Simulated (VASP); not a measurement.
Given:

```
K2PtC2
1.0
    5.13299     0.00000     0.00000
   -2.56650     4.44530     0.00000
    0.00000     0.00000     5.21654
K Pt C
2 1 2
Cartesian
  0.00000   2.96353   4.05905
  2.56650   1.48177   1.15749
  0.00000   0.00000   2.60827
  0.00000   0.00000   4.58359
  0.00000   0.00000   0.63295
```

Calculation: r2SCAN meta-GGA, VASP's PBE PAW potentials (set 64) (plane waves; VASP 6.6.1). Numerical set-up: 520 eV cut-off, 6×6×5 Γ-centred mesh, tetrahedra with Blöchl corrections, potentials K_sv Pt C.

Unless said otherwise, spin-orbit coupling is left out, though it shifts the bands of the heavy elements here.

Q: Give the energies of bands 10 to 21 at the high-symmetry points, in eV from the valence-band maximum.

A: 
```csv
band,Γ,M,K,A,L,H
10,-6.65,-6.61,-6.61,-8.79,-8.71,-8.70
11,-5.76,-5.65,-5.63,-4.19,-4.33,-4.22
12,-3.02,-3.31,-3.14,-4.19,-4.11,-4.22
13,-3.02,-2.93,-3.14,-2.86,-2.72,-2.70
14,-2.58,-2.65,-2.59,-2.29,-1.83,-1.69
15,-2.58,-2.54,-2.59,-1.53,-1.49,-1.49
16,-2.43,-1.78,-1.57,-1.53,-1.42,-1.49
17,-1.52,-1.47,-1.51,0.00,-0.06,-0.07
18,-1.52,-1.41,-1.51,0.00,-0.04,-0.07
19,3.98,2.38,2.83,2.31,1.09,1.66
20,4.36,3.81,2.83,2.31,2.49,1.66
21,5.58,4.56,5.34,3.69,4.87,4.97
```

The gap is indirect, 1.09 eV, from the valence maximum at A to the conduction minimum at L.

The structure comes from a computed database's K2PtC2 entry (P-3m1); how it stands against other phases isn't given here. It was relaxed first.
